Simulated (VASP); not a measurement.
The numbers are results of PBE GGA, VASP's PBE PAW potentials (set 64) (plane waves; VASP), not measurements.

Input for VASP

**POSCAR**
```
In31P32
1.0
 11.9995217336   0.0000000000   0.0000000000
  0.0000000000  11.9995217336   0.0000000000
  0.0000000000   0.0000000000  11.9995217336
In P
31 32
Direct
  0.5000000000   0.0000000000   0.0000000000
  0.7500000000   0.2500000000   0.0000000000
  0.7500000000   0.0000000000   0.2500000000
  0.0000000000   0.0000000000   0.0000000000
  0.2500000000   0.2500000000   0.0000000000
  0.5000000000   0.5000000000   0.0000000000
  0.7500000000   0.7500000000   0.0000000000
  0.2500000000   0.0000000000   0.2500000000
  0.5000000000   0.2500000000   0.2500000000
  0.7500000000   0.5000000000   0.2500000000
  0.5000000000   0.0000000000   0.5000000000
  0.7500000000   0.2500000000   0.5000000000
  0.7500000000   0.0000000000   0.7500000000
  0.0000000000   0.5000000000   0.0000000000
  0.2500000000   0.7500000000   0.0000000000
  0.0000000000   0.2500000000   0.2500000000
  0.2500000000   0.5000000000   0.2500000000
  0.5000000000   0.7500000000   0.2500000000
  0.0000000000   0.0000000000   0.5000000000
  0.2500000000   0.2500000000   0.5000000000
  0.7500000000   0.7500000000   0.5000000000
  0.2500000000   0.0000000000   0.7500000000
  0.5000000000   0.2500000000   0.7500000000
  0.7500000000   0.5000000000   0.7500000000
  0.0000000000   0.7500000000   0.2500000000
  0.0000000000   0.5000000000   0.5000000000
  0.2500000000   0.7500000000   0.5000000000
  0.0000000000   0.2500000000   0.7500000000
  0.2500000000   0.5000000000   0.7500000000
  0.5000000000   0.7500000000   0.7500000000
  0.0000000000   0.7500000000   0.7500000000
  0.6250000000   0.1250000000   0.1250000000
  0.8750000000   0.3750000000   0.1250000000
  0.8750000000   0.1250000000   0.3750000000
  0.1250000000   0.1250000000   0.1250000000
  0.3750000000   0.3750000000   0.1250000000
  0.6250000000   0.6250000000   0.1250000000
  0.8750000000   0.8750000000   0.1250000000
  0.3750000000   0.1250000000   0.3750000000
  0.6253970000   0.3789800000   0.3783840000
  0.8750000000   0.6250000000   0.3750000000
  0.6250000000   0.1250000000   0.6250000000
  0.8750000000   0.3750000000   0.6250000000
  0.8750000000   0.1250000000   0.8750000000
  0.1250000000   0.6250000000   0.1250000000
  0.3750000000   0.8750000000   0.1250000000
  0.1250000000   0.3750000000   0.3750000000
  0.3759010000   0.6266260000   0.3753440000
  0.6250000000   0.8750000000   0.3750000000
  0.1250000000   0.1250000000   0.6250000000
  0.3760340000   0.3789900000   0.6264110000
  0.6245470000   0.6226530000   0.6282850000
  0.8750000000   0.8750000000   0.6250000000
  0.3750000000   0.1250000000   0.8750000000
  0.6250000000   0.3750000000   0.8750000000
  0.8750000000   0.6250000000   0.8750000000
  0.1250000000   0.8750000000   0.3750000000
  0.1250000000   0.6250000000   0.6250000000
  0.3750000000   0.8750000000   0.6250000000
  0.1250000000   0.3750000000   0.8750000000
  0.3750000000   0.6250000000   0.8750000000
  0.6250000000   0.8750000000   0.8750000000
  0.1250000000   0.8750000000   0.8750000000
```

INCAR:
```
SYSTEM = In31P32
PREC = Normal; ENCUT = 400; LREAL = Auto
LASPH = .True.; ISYM = 0; NELECT = 255.0
EDIFF = 1E-5; NELM = 100; NELMIN = 4
ALGO = Fast; LMAXMIX = 4
ISMEAR = 0; SIGMA = 0.05
GGA = PE
ISPIN = 2; MAGMOM = 63*0.0476; NUPDOWN = 3
IBRION = 2; NSW = 60; ISIF = 2
EDIFFG = -0.03
LWAVE = .False.; LCHARG = .False.; LORBIT = 10
```

### KPOINTS
```
Automatic mesh
0
Gamma
1 1 1
0 0 0
```

POTCAR, in this order: In P (PBE.64 set). Program: vasp_gam.

What VASP printed:

**OUTCAR**
```
 ion  position               nearest neighbor table
   1  0.500  0.000  0.000-  32 2.60  46 2.60  54 2.60  62 2.60
   2  0.750  0.250  0.000-  32 2.60  33 2.60  44 2.60  55 2.60
   3  0.750  0.000  0.250-  32 2.60  34 2.60  38 2.60  49 2.60
   4  0.000  0.000  0.000-  35 2.60  38 2.60  44 2.60  63 2.60
   5  0.250  0.250  0.000-  35 2.60  36 2.60  54 2.60  60 2.60
   6  0.500  0.500  0.000-  36 2.60  37 2.60  55 2.60  61 2.60
   7  0.750  0.750  0.000-  37 2.60  38 2.60  56 2.60  62 2.60
   8  0.250  0.000  0.250-  35 2.60  39 2.60  46 2.60  57 2.60
   9  0.500  0.250  0.250-  32 2.60  36 2.60  39 2.60  40 2.65
  10  0.750  0.500  0.250-  40 2.59  37 2.60  33 2.60  41 2.60
  11  0.500  0.000  0.500-  39 2.60  42 2.60  49 2.60  59 2.60
  12  0.750  0.250  0.500-  34 2.60  42 2.60  43 2.60  40 2.60
  13  0.750  0.000  0.750-  42 2.60  44 2.60  53 2.60  62 2.60
  14  0.000  0.500  0.000-  33 2.60  45 2.60  56 2.60  60 2.60
  15  0.250  0.750  0.000-  45 2.60  46 2.60  61 2.60  63 2.60
  16  0.000  0.250  0.250-  33 2.60  34 2.60  35 2.60  47 2.60
  17  0.250  0.500  0.250-  36 2.60  45 2.60  47 2.60  48 2.62
  18  0.500  0.750  0.250-  48 2.58  46 2.60  37 2.60  49 2.60
  19  0.000  0.000  0.500-  34 2.60  50 2.60  53 2.60  57 2.60
  20  0.250  0.250  0.500-  39 2.60  47 2.60  50 2.60  51 2.64
  21  0.750  0.750  0.500-  41 2.60  49 2.60  53 2.60  52 2.64
  22  0.250  0.000  0.750-  50 2.60  54 2.60  59 2.60  63 2.60
  23  0.500  0.250  0.750-  42 2.60  54 2.60  55 2.60  51 2.61
  24  0.750  0.500  0.750-  52 2.56  43 2.60  55 2.60  56 2.60
...
```

### OSZICAR
```
...
RMM:   9    -0.250251598646E+03    0.14385E-04   -0.57042E-05   471   0.116E-02    0.203E-02
RMM:  10    -0.250251592016E+03    0.66298E-05   -0.34467E-05   442   0.790E-03
   8 F= -.25025159E+03 E0= -.25023272E+03  d E =-.397936E-01  mag=     3.0000
       N       E                     dE             d eps       ncg     rms          rms(c)
DAV:   1    -0.250115655267E+03    0.13594E+00   -0.18530E+01   640   0.621E+00    0.221E+00
RMM:   2    -0.250211484491E+03   -0.95829E-01   -0.10785E+00   640   0.187E+00    0.467E-01
RMM:   3    -0.250235943569E+03   -0.24459E-01   -0.23338E-01   675   0.888E-01    0.663E-01
RMM:   4    -0.250236997814E+03   -0.10542E-02   -0.31617E-02   683   0.366E-01    0.682E-01
RMM:   5    -0.250235222002E+03    0.17758E-02   -0.64277E-03   664   0.169E-01    0.543E-01
RMM:   6    -0.250234359300E+03    0.86270E-03   -0.32863E-03   641   0.972E-02    0.290E-01
RMM:   7    -0.250234425117E+03   -0.65817E-04   -0.69425E-03   679   0.950E-02    0.153E-01
RMM:   8    -0.250234387881E+03    0.37235E-04   -0.61924E-04   653   0.455E-02    0.108E-01
RMM:   9    -0.250234213301E+03    0.17458E-03   -0.34262E-04   632   0.267E-02    0.335E-02
RMM:  10    -0.250234201684E+03    0.11617E-04   -0.28863E-04   630   0.207E-02    0.179E-02
RMM:  11    -0.250234204299E+03   -0.26152E-05   -0.30332E-05   439   0.107E-02
   9 F= -.25023420E+03 E0= -.25021559E+03  d E =-.224058E-01  mag=     3.0000
       N       E                     dE             d eps       ncg     rms          rms(c)
DAV:   1    -0.250206089734E+03    0.28112E-01   -0.85793E+00   640   0.414E+00    0.114E+00
RMM:   2    -0.250247431782E+03   -0.41342E-01   -0.46245E-01   640   0.125E+00    0.274E-01
RMM:   3    -0.250257545066E+03   -0.10113E-01   -0.95464E-02   660   0.591E-01    0.368E-01
RMM:   4    -0.250258401060E+03   -0.85599E-03   -0.15439E-02   705   0.248E-01    0.336E-01
RMM:   5    -0.250257413549E+03    0.98751E-03   -0.27111E-03   644   0.109E-01    0.226E-01
RMM:   6    -0.250257278866E+03    0.13468E-03   -0.56807E-03   665   0.947E-02    0.716E-02
RMM:   7    -0.250257270174E+03    0.86923E-05   -0.37822E-04   640   0.417E-02    0.494E-02
RMM:   8    -0.250257217893E+03    0.52281E-04   -0.25204E-04   628   0.241E-02    0.277E-02
RMM:   9    -0.250257217240E+03    0.65287E-06   -0.11777E-04   541   0.149E-02    0.133E-02
RMM:  10    -0.250257217929E+03   -0.68933E-06   -0.21962E-05   426   0.791E-03
  10 F= -.25025722E+03 E0= -.25023842E+03  d E =-.454195E-01  mag=     3.0000
       N       E                     dE             d eps       ncg     rms          rms(c)
DAV:   1    -0.250264350937E+03   -0.71337E-02   -0.12089E+00   672   0.170E+00    0.529E-01
RMM:   2    -0.250270649743E+03   -0.62988E-02   -0.74831E-02   640   0.532E-01    0.135E-01
RMM:   3    -0.250272159674E+03   -0.15099E-02   -0.15620E-02   675   0.250E-01    0.140E-01
RMM:   4    -0.250272236074E+03   -0.76400E-04   -0.23890E-03   688   0.106E-01    0.123E-01
RMM:   5    -0.250272094343E+03    0.14173E-03   -0.54321E-04   645   0.502E-02    0.772E-02
RMM:   6    -0.250272061651E+03    0.32692E-04   -0.36274E-04   639   0.323E-02    0.425E-02
RMM:   7    -0.250272074335E+03   -0.12684E-04   -0.14641E-04   607   0.195E-02    0.199E-02
RMM:   8    -0.250272068923E+03    0.54126E-05   -0.42717E-05   461   0.108E-02
  11 F= -.25027207E+03 E0= -.25025320E+03  d E =-.148510E-01  mag=     3.0000
       N       E                     dE             d eps       ncg     rms          rms(c)
DAV:   1    -0.250271872496E+03    0.20184E-03   -0.32723E-01   704   0.882E-01    0.274E-01
RMM:   2    -0.250273578767E+03   -0.17063E-02   -0.20514E-02   640   0.277E-01    0.701E-02
RMM:   3    -0.250274003420E+03   -0.42465E-03   -0.43345E-03   675   0.131E-01    0.740E-02
RMM:   4    -0.250274022710E+03   -0.19290E-04   -0.65031E-04   687   0.555E-02    0.638E-02
RMM:   5    -0.250273988147E+03    0.34562E-04   -0.14950E-04   622   0.262E-02    0.426E-02
RMM:   6    -0.250273977251E+03    0.10897E-04   -0.97391E-05   565   0.166E-02    0.252E-02
RMM:   7    -0.250273980058E+03   -0.28071E-05   -0.50070E-05   483   0.107E-02
  12 F= -.25027398E+03 E0= -.25025512E+03  d E =-.167621E-01  mag=     3.0000
       N       E                     dE             d eps       ncg     rms          rms(c)
DAV:   1    -0.250275677070E+03   -0.16998E-02   -0.44500E-01   640   0.112E+00    0.366E-01
RMM:   2    -0.250278188897E+03   -0.25118E-02   -0.29957E-02   640   0.354E-01    0.840E-02
RMM:   3    -0.250278718936E+03   -0.53004E-03   -0.57170E-03   656   0.166E-01    0.790E-02
RMM:   4    -0.250278760119E+03   -0.41183E-04   -0.10451E-03   705   0.741E-02    0.748E-02
RMM:   5    -0.250278710166E+03    0.49953E-04   -0.21733E-04   646   0.331E-02    0.449E-02
RMM:   6    -0.250278700430E+03    0.97361E-05   -0.11203E-04   614   0.195E-02    0.308E-02
RMM:   7    -0.250278702763E+03   -0.23325E-05   -0.54311E-05   521   0.118E-02
  13 F= -.25027870E+03 E0= -.25025983E+03  d E =-.472270E-02  mag=     3.0000
       N       E                     dE             d eps       ncg     rms          rms(c)
DAV:   1    -0.250278574673E+03    0.12576E-03   -0.24429E-02   752   0.264E-01    0.888E-02
RMM:   2    -0.250278712078E+03   -0.13740E-03   -0.17099E-03   640   0.841E-02    0.216E-02
RMM:   3    -0.250278745916E+03   -0.33838E-04   -0.35842E-04   672   0.404E-02    0.209E-02
RMM:   4    -0.250278747923E+03   -0.20073E-05   -0.56118E-05   560   0.175E-02
  14 F= -.25027875E+03 E0= -.25025987E+03  d E =-.476786E-02  mag=     3.0000
       N       E                     dE             d eps       ncg     rms          rms(c)
DAV:   1    -0.250278744028E+03    0.18878E-05   -0.43687E-03   728   0.112E-01    0.419E-02
RMM:   2    -0.250278770311E+03   -0.26283E-04   -0.31629E-04   640   0.357E-02    0.105E-02
RMM:   3    -0.250278777021E+03   -0.67102E-05   -0.63436E-05   568   0.169E-02    0.481E-03
RMM:   4    -0.250278777350E+03   -0.32835E-06   -0.86761E-06   359   0.710E-03
  15 F= -.25027878E+03 E0= -.25025989E+03  d E =-.479729E-02  mag=     3.0000
       N       E                     dE             d eps       ncg     rms          rms(c)
DAV:   1    -0.250279856461E+03   -0.10794E-02   -0.80241E-02   656   0.496E-01    0.162E-01
RMM:   2    -0.250280321401E+03   -0.46494E-03   -0.56971E-03   640   0.157E-01    0.370E-02
RMM:   3    -0.250280441689E+03   -0.12029E-03   -0.12563E-03   691   0.748E-02    0.395E-02
RMM:   4    -0.250280442571E+03   -0.88231E-06   -0.16489E-04   662   0.307E-02    0.330E-02
RMM:   5    -0.250280431029E+03    0.11542E-04   -0.54105E-05   590   0.160E-02    0.182E-02
RMM:   6    -0.250280429744E+03    0.12852E-05   -0.26765E-05   418   0.945E-03
  16 F= -.25028043E+03 E0= -.25026157E+03  d E =-.165239E-02  mag=     3.0000
       N       E                     dE             d eps       ncg     rms          rms(c)
DAV:   1    -0.250280515970E+03   -0.84940E-04   -0.36376E-02   720   0.334E-01    0.111E-01
RMM:   2    -0.250280724267E+03   -0.20830E-03   -0.26226E-03   640   0.106E-01    0.264E-02
RMM:   3    -0.250280783682E+03   -0.59416E-04   -0.61746E-04   705   0.513E-02    0.282E-02
RMM:   4    -0.250280783163E+03    0.51963E-06   -0.69704E-05   579   0.204E-02
  17 F= -.25028078E+03 E0= -.25026195E+03  d E =-.200581E-02  mag=     3.0000
       N       E                     dE             d eps       ncg     rms          rms(c)
DAV:   1    -0.250281126266E+03   -0.34258E-03   -0.80158E-02   672   0.496E-01    0.159E-01
RMM:   2    -0.250281576061E+03   -0.44979E-03   -0.55105E-03   640   0.155E-01    0.385E-02
RMM:   3    -0.250281688533E+03   -0.11247E-03   -0.12038E-03   682   0.744E-02    0.419E-02
RMM:   4    -0.250281692639E+03   -0.41053E-05   -0.17740E-04   671   0.315E-02    0.355E-02
RMM:   5    -0.250281681784E+03    0.10854E-04   -0.55514E-05   599   0.162E-02    0.192E-02
RMM:   6    -0.250281681507E+03    0.27676E-06   -0.34155E-05   451   0.103E-02
  18 F= -.25028168E+03 E0= -.25026279E+03  d E =-.898345E-03  mag=     3.0000
```

File OUTCAR:
```
------------------------ aborting loop because EDIFF is reached ----------------------------------------
  FORCE on cell =-STRESS in cart. coord.  units (eV):
  Direction    XX          YY          ZZ          XY          YZ          ZX
  --------------------------------------------------------------------------------------
  Total       17.4749133     17.5030283     17.4854858     -0.1659366      0.0498197     -0.2826308
  in kB       16.2044316     16.2305026     16.2142355     -0.1538724      0.0461977     -0.2620826
  external PRESSURE =      16.2163899 kB  Pullay stress =       0.0000000 kB
  volume of cell :     1727.79
      direct lattice vectors                 reciprocal lattice vectors
    11.999521734  0.000000000  0.000000000     0.083336655  0.000000000  0.000000000
     0.000000000 11.999521734  0.000000000     0.000000000  0.083336655  0.000000000
     0.000000000  0.000000000 11.999521734     0.000000000  0.000000000  0.083336655
  FREE ENERGIE OF THE ION-ELECTRON SYSTEM (eV)
  ---------------------------------------------------
  free  energy   TOTEN  =      -250.2816815073 eV

  energy  without entropy=     -250.2439062737  energy(sigma->0) =     -250.26279389

 total charge

# of ion       s       p       d       tot
------------------------------------------
    1        1.180   1.355   0.210   2.746
    2        1.178   1.365   0.214   2.758
    3        1.178   1.366   0.214   2.759
    4        1.181   1.363   0.213   2.757
    5        1.178   1.365   0.214   2.757
    6        1.180   1.365   0.214   2.758
    7        1.178   1.363   0.213   2.755
    8        1.178   1.366   0.214   2.759
    9        1.181   1.347   0.209   2.738
   10        1.181   1.349   0.209   2.740
   11        1.180   1.365   0.214   2.758
   12        1.182   1.351   0.210   2.743
   13        1.178   1.364   0.214   2.756
   14        1.180   1.355   0.210   2.745
   15        1.178   1.365   0.214   2.757
   16        1.178   1.366   0.214   2.759
   17        1.181   1.352   0.210   2.743
   18        1.181   1.354   0.210   2.746
   19        1.180   1.355   0.210   2.746
   20        1.181   1.352   0.210   2.743
   21        1.181   1.353   0.210   2.744
   22        1.178   1.365   0.214   2.757
   23        1.181   1.352   0.210   2.744
   24        1.181   1.354   0.210   2.745
   25        1.178   1.364   0.214   2.756
   26        1.180   1.366   0.214   2.759
   27        1.181   1.355   0.211   2.747
   28        1.178   1.366   0.214   2.758
   29        1.181   1.354   0.210   2.745
   30        1.181   1.355   0.210   2.746
   31        1.178   1.362   0.213   2.754
   32        1.039   1.467   0.000   2.506
   33        1.039   1.468   0.000   2.507
   34        1.039   1.468   0.000   2.507
   35        1.039   1.473   0.000   2.512
   36        1.037   1.472   0.000   2.510
   37        1.037   1.473   0.000   2.510
   38        1.039   1.472   0.000   2.511
   39        1.037   1.472   0.000   2.510
   40        1.077   1.394   0.000   2.471
   41        1.037   1.472   0.000   2.510
   42        1.037   1.473   0.000   2.510
   43        1.037   1.473   0.000   2.510
   44        1.039   1.473   0.000   2.511
   45        1.040   1.466   0.000   2.506
   46        1.040   1.467   0.000   2.507
   47        1.037   1.473   0.000   2.510
   48        1.074   1.397   0.000   2.471
   49        1.037   1.473   0.000   2.510
   50        1.040   1.467   0.000   2.506
   51        1.075   1.396   0.000   2.471
   52        1.074   1.397   0.000   2.470
   53        1.040   1.466   0.000   2.506
   54        1.039   1.467   0.000   2.507
   55        1.037   1.473   0.000   2.510
   56        1.040   1.466   0.000   2.506
   57        1.040   1.467   0.000   2.507
   58        1.037   1.473   0.000   2.510
   59        1.037   1.473   0.000   2.510
   60        1.039   1.467   0.000   2.507
   61        1.037   1.473   0.000   2.510
   62        1.040   1.466   0.000   2.506
   63        1.039   1.472   0.000   2.511
--------------------------------------------------
tot         69.954  88.878   6.572 165.404

 magnetization (x)

# of ion       s       p       d       tot
------------------------------------------
    1        0.004   0.005   0.007   0.015
    2        0.011   0.001   0.003   0.016
    3        0.012   0.001   0.003   0.016
    4        0.016   0.002   0.003   0.021
    5        0.011   0.001   0.003   0.016
    6        0.018   0.000   0.002   0.019
    7        0.011   0.001   0.003   0.015
    8        0.011   0.001   0.003   0.016
    9        0.008   0.007   0.007   0.022
   10        0.008   0.006   0.006   0.021
   11        0.018   0.000   0.002   0.019
   12        0.008   0.007   0.007   0.022
   13        0.011   0.001   0.003   0.015
   14        0.004   0.005   0.007   0.015
   15        0.011   0.001   0.003   0.015
   16        0.011   0.001   0.003   0.016
   17        0.008   0.007   0.007   0.023
   18        0.008   0.007   0.007   0.022
...
```
(Selected blocks of OUTCAR.)

**CONTCAR**
```
In31P32
   1.00000000000000
    11.9995217336000000    0.0000000000000000    0.0000000000000000
     0.0000000000000000   11.9995217336000000    0.0000000000000000
     0.0000000000000000    0.0000000000000000   11.9995217336000000
  In              P
    31    32
Direct
     0.5000053491099593    0.0005132082357660    0.0003582671419825
     0.7490216198580854    0.2508310287288110    0.9991564099556776
     0.7489521344695046    0.9993872253243371    0.2510803168004243
     0.0001046629640262    0.0002701309624349    0.0006374526269933
     0.2511221458434577    0.2509342760300964    0.0007103174955267
     0.5000300574153355    0.5003687801088241    0.0003881285870617
     0.7491982664045627    0.7489991116306937    0.0007342577311152
     0.2511361722093079    0.0006657531316209    0.2511334348640461
     0.5047186527628544    0.2556025720584012    0.2556627585867394
     0.7449472933387014    0.4951341344684053    0.2551905884882466
     0.4999792413069510    0.0003330826771368    0.5004074673803584
     0.7448801259506802    0.2552908860364067    0.4953854217669108
     0.7490130065452995    0.0007958486643419    0.7490757916261966
     0.0000947404809747    0.4996578758742689    0.0003491633134416
     0.2509346516791967    0.7491522919173098    0.9990872815387843
     0.0007574861951310    0.2508849896727717    0.2510558394945165
     0.2547636970590140    0.5037796761687975    0.2547607114456927
     0.4960088758515531    0.7454743859442682    0.2544132235690824
     0.9998449087121802    0.0005831737797039    0.4998649522371152
     0.2549829764977107    0.2548773262734958    0.5041563397275778
     0.7456185329716913    0.7454513880459654    0.5033368434895278
     0.2510365736409986    0.9993128672897335    0.7490925148980153
     0.4958474452513078    0.2549138483743907    0.7451084049916252
     0.7453876847109631    0.5034013901150228    0.7454229305646187
     0.9994129166797212    0.7491018156779686    0.2510993675336137
     0.0001737028381160    0.5000139410376794    0.5005634478126806
     0.2544672925071575    0.7454426560211384    0.4960458196372830
     0.9993128502646117    0.2508008770559821    0.7490640583519793
     0.2548400635060203    0.4955392545051874    0.7453695038270423
     0.5039397835671021    0.7456011825484621    0.7456980597568771
     0.0006549831199603    0.7490411734033660    0.7490451819030900
     0.6248993628808632    0.1259254100836917    0.1258961216419603
     0.8743957618000263    0.3748342396855004    0.1256327457167338
     0.8742749461720555    0.1257756551119567    0.3750572108136344
     0.1255584359709710    0.1254007336201720    0.1256167195454126
     0.3755197930758601    0.3752589300416689    0.1266073032279026
     0.6250036195713388    0.6247135728994228    0.1266255249027476
     0.8747411680461455    0.8748451733478579    0.1255543291095688
     0.3754974115796386    0.1266075723735129    0.3753428833303126
     0.6150906625498359    0.3855335829105436    0.3855748848072970
     0.8738426360766066    0.6243689887815288    0.3751872924985163
     0.6248959006548561    0.1267362470882314    0.6246819445246790
     0.8735673323928549    0.3750426138345405    0.6246804039178921
     0.8749620731915670    0.1250853212197428    0.8749631140167476
     0.1257485415087582    0.6250292380729446    0.1255398262341577
     0.3750222385833356    0.8744733904902980    0.1255220550902757
     0.1264097905188439    0.3753410898681722    0.3755318383602054
     0.3834866109152965    0.6167819028238085    0.3835850941610652
     0.6244362107355650    0.8737131505073832    0.3753130615882429
     0.1257294322906206    0.1257108654904785    0.6249537561488167
     0.3841898981761690    0.3843252372826431    0.6159141546324295
     0.6168997946834499    0.6170538389123219    0.6168329942430135
     0.8743349027586650    0.8745221640159532    0.6248694761551072
     0.3751893719456484    0.1257039383675020    0.8744229872839469
     0.6245052720137764    0.3753120187078540    0.8737131355894453
     0.8744169827893511    0.6246005667314617    0.8744477684042290
     0.1255938830870018    0.8747123812181991    0.3753070745289918
     0.1266294937226081    0.6246853132900775    0.6250405871267209
     0.3752821695572477    0.8734891813027028    0.6247708728638983
     0.1255429985356900    0.3749747420654200    0.8745353617888554
     0.3752116786115156    0.6246331454609365    0.8735761473412391
     0.6249068132432702    0.8746793872883952    0.8747222068047820
     0.1249059186484261    0.8752232553422910    0.8749508664573216
```

The cell is charged, with a uniform compensating background. The supercell is sampled at Γ alone, which is coarse: total energies, pressure and levels can be off, energies of defects by several tenths of an eV.

The cell is a supercell with a defect, built from InP (zinc blende): vac_In, charge -2. NUPDOWN = 3 holds it in a high-spin state with three unpaired electrons, which is not the ground state: the highest filled spin-up level (3.57 eV) lies above the lowest empty spin-down level (3.34 eV). The energy and relaxed positions belong to this forced state.
